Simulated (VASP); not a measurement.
Input:

```
CuI
1.0
    4.24632     0.00000    -0.00216
    0.00000     8.50833     0.00000
   -4.24485     0.00000     6.01347
Cu I
4 4
Cartesian
  1.96026   5.33079   1.61022
 -0.16216   3.17755   4.61695
  1.97859   1.05016   1.61781
 -0.14384   7.45817   4.62455
  4.08275   5.31559   0.10039
  1.96033   3.19274   3.10712
  4.09909   1.06415   0.10935
  1.97667   7.44418   3.11608
```

Method: r2SCAN meta-GGA, VASP's PBE PAW potentials (set 64) (plane waves; VASP 6.6.1). Settings: 400 eV cut-off, 7×3×4 Γ-centred mesh, tetrahedra with Blöchl corrections, potentials Cu I.

The cores are frozen, which limits the accuracy of field gradients.

Task: Give the principal components of the electric field gradient (V/Å²) and the asymmetry η at each nucleus.

Result: 
```tsv
atom	Vxx	Vyy	Vzz	η
Cu1	1.2	0.0	-1.3	0.92
Cu2	1.2	0.0	-1.3	0.92
Cu3	1.5	0.3	-1.8	0.63
Cu4	1.5	0.3	-1.8	0.63
I5	-3.1	-0.6	3.7	0.68
I6	-3.1	-0.6	3.7	0.68
I7	3.5	1.0	-4.5	0.55
I8	3.5	1.0	-4.5	0.55
```

The structure comes from a computed database's CuI entry (Pc) and was relaxed first. It is a slightly distorted zincblende cell. In ideal zincblende, all these field gradients vanish by symmetry, so the values reflect the small distortion left in this cell and aren't those of the cubic phase.
